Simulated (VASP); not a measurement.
Method: PBE GGA with D3 dispersion (Becke-Johnson damping), VASP's PBE PAW potentials (set 64) (plane waves; VASP).

VASP input:

KPOINTS:
```
kpoints
0
Gamma
3 3 1
0 0 0
```

File POSCAR:
```
WS2 slab of WS2/Bi
1
    9.4500000000     0.0000000000     0.0000000000
   -4.7250000000     8.1839400000     0.0000000000
    0.0000000000     0.0000000000    18.1539200000
W S
9 18
Direct
  0.2222220000   0.1111110000   0.5000000000
  0.2222220000   0.4444440000   0.5000000000
  0.2222220000   0.7777780000   0.5000000000
  0.5555560000   0.1111110000   0.5000000000
  0.5555560000   0.4444440000   0.5000000000
  0.5555560000   0.7777780000   0.5000000000
  0.8888890000   0.1111110000   0.5000000000
  0.8888890000   0.4444440000   0.5000000000
  0.8888890000   0.7777780000   0.5000000000
  0.1111110000   0.2222220000   0.5868660000
  0.1111110000   0.2222220000   0.4131340000
  0.1111110000   0.5555560000   0.5868660000
  0.1111110000   0.5555560000   0.4131340000
  0.1111110000   0.8888890000   0.5868660000
  0.1111110000   0.8888890000   0.4131340000
  0.4444440000   0.2222220000   0.5868660000
  0.4444440000   0.2222220000   0.4131340000
  0.4444440000   0.5555560000   0.5868660000
  0.4444440000   0.5555560000   0.4131340000
  0.4444440000   0.8888890000   0.5868660000
  0.4444440000   0.8888890000   0.4131340000
  0.7777780000   0.2222220000   0.5868660000
  0.7777780000   0.2222220000   0.4131340000
  0.7777780000   0.5555560000   0.5868660000
  0.7777780000   0.5555560000   0.4131340000
  0.7777780000   0.8888890000   0.5868660000
  0.7777780000   0.8888890000   0.4131340000
```

### INCAR
```
SYSTEM = WS2 slab of WS2/Bi
PREC = Normal
ENCUT = 350
EDIFF = 1E-6
NELM = 100
ALGO = Normal
LREAL = Auto
LASPH = .TRUE.
ISMEAR = 0
SIGMA = 0.05
GGA = PE
IVDW = 12
LMAXMIX = 6
LWAVE = .FALSE.
LCHARG = .FALSE.
NELMIN = 4
LDIPOL = .TRUE.
IDIPOL = 3
DIPOL = 0.5 0.5 0.5
SYMPREC = 1E-4
LVHAR = .TRUE.
LORBIT = 11
```

POTCAR, in this order: W S (PBE.64 set). Program: vasp_std. Read from the step before: WAVECAR.

The run wrote:

OSZICAR:
```
       N       E                     dE             d eps       ncg     rms          rms(c)
DAV:   1    -0.213359523298E+03   -0.21336E+03   -0.51064E-06   652   0.603E-03    0.655E-03
DAV:   2    -0.213359522361E+03    0.93649E-06   -0.44689E-06   628   0.584E-03    0.373E-03
DAV:   3    -0.213359522421E+03   -0.60134E-07   -0.25636E-07   396   0.160E-03    0.122E-03
DAV:   4    -0.213359522477E+03   -0.55777E-07   -0.67169E-08   396   0.799E-04
   1 F= -.22179608E+03 E0= -.22179608E+03  d E =-.179277E-11
```

**OUTCAR**
```
------------------------ aborting loop because EDIFF is reached ----------------------------------------
 Edisp (eV)   -8.43656
  FORCE on cell =-STRESS in cart. coord.  units (eV):
  Direction    XX          YY          ZZ          XY          YZ          ZX
  --------------------------------------------------------------------------------------
  Total       0.56482     0.56482    -0.98741     0.00000    -0.00000     0.00000
  in kB       0.64455     0.64455    -1.12680     0.00000    -0.00000     0.00000
  external pressure =        0.05 kB  Pullay stress =        0.00 kB
  volume of cell :     1403.99
      direct lattice vectors                 reciprocal lattice vectors
     9.450000000  0.000000000  0.000000000     0.105820106  0.061095267  0.000000000
    -4.725000000  8.183940000  0.000000000     0.000000000  0.122190534  0.000000000
     0.000000000  0.000000000 18.153920000     0.000000000  0.000000000  0.055084522
 POSITION                                       TOTAL-FORCE (eV/Angst)
 -----------------------------------------------------------------------------------
      1.57500      0.90933      9.07696        -0.000000     -0.000000     -0.000000
      0.00000      3.63730      9.07696        -0.000000      0.000000     -0.000000
     -1.57500      6.36529      9.07696        -0.000000      0.000000     -0.000000
      4.72500      0.90933      9.07696        -0.000000      0.000000     -0.000000
      3.15001      3.63730      9.07696        -0.000000      0.000000     -0.000000
      1.57500      6.36529      9.07696         0.000000      0.000000     -0.000000
      7.87500      0.90933      9.07696        -0.000000      0.000000     -0.000000
      6.30000      3.63730      9.07696        -0.000000      0.000000     -0.000000
      4.72500      6.36529      9.07696        -0.000000      0.000000     -0.000000
      0.00000      1.81865     10.65392        -0.000000      0.000000     -0.001610
      0.00000      1.81865      7.50000         0.000000      0.000000      0.001610
     -1.57500      4.54664     10.65392        -0.000000     -0.000000     -0.001610
     -1.57500      4.54664      7.50000         0.000000     -0.000000      0.001610
     -3.15000      7.27461     10.65392        -0.000000      0.000000     -0.001610
     -3.15000      7.27461      7.50000        -0.000000      0.000000      0.001610
      3.15000      1.81865     10.65392         0.000000      0.000000     -0.001610
      3.15000      1.81865      7.50000         0.000000      0.000000      0.001610
      1.57499      4.54664     10.65392         0.000000     -0.000000     -0.001610
      1.57499      4.54664      7.50000         0.000000     -0.000000      0.001610
     -0.00000      7.27461     10.65392        -0.000000     -0.000000     -0.001610
     -0.00000      7.27461      7.50000        -0.000000      0.000000      0.001610
      6.30000      1.81865     10.65392        -0.000000      0.000000     -0.001610
      6.30000      1.81865      7.50000         0.000000      0.000000      0.001610
      4.72500      4.54664     10.65392         0.000000     -0.000000     -0.001610
      4.72500      4.54664      7.50000         0.000000      0.000000      0.001610
      3.15000      7.27461     10.65392        -0.000000     -0.000000     -0.001610
      3.15000      7.27461      7.50000        -0.000000     -0.000000      0.001610
 -----------------------------------------------------------------------------------
    total drift:                                0.015124     -0.008733      0.000000
  FREE ENERGIE OF THE ION-ELECTRON SYSTEM (eV)
  ---------------------------------------------------
  free  energy   TOTEN  =      -221.7960792678 eV

  energy  without entropy=     -221.7960792678  energy(sigma->0) =     -221.79607927

 total charge

# of ion       s       p       d       tot
------------------------------------------
    1        0.568   0.722   4.278   5.569
    2        0.568   0.722   4.278   5.569
    3        0.568   0.722   4.278   5.569
    4        0.568   0.722   4.278   5.569
    5        0.568   0.722   4.278   5.569
    6        0.568   0.722   4.278   5.569
    7        0.568   0.722   4.278   5.569
    8        0.568   0.722   4.278   5.569
    9        0.568   0.722   4.278   5.569
   10        1.359   2.362   0.000   3.722
   11        1.359   2.362   0.000   3.722
   12        1.359   2.362   0.000   3.722
   13        1.359   2.362   0.000   3.722
   14        1.359   2.362   0.000   3.722
   15        1.359   2.362   0.000   3.722
   16        1.359   2.362   0.000   3.722
   17        1.359   2.362   0.000   3.722
   18        1.359   2.362   0.000   3.722
   19        1.359   2.362   0.000   3.722
   20        1.359   2.362   0.000   3.722
   21        1.359   2.362   0.000   3.722
   22        1.359   2.362   0.000   3.722
   23        1.359   2.362   0.000   3.722
   24        1.359   2.362   0.000   3.722
   25        1.359   2.362   0.000   3.722
   26        1.359   2.362   0.000   3.722
   27        1.359   2.362   0.000   3.722
--------------------------------------------------
tot         29.585  49.021  38.505 117.111
```
(Selected blocks of OUTCAR.)

The cell is a thin slab with vacuum, built from WS2 (2H layered).
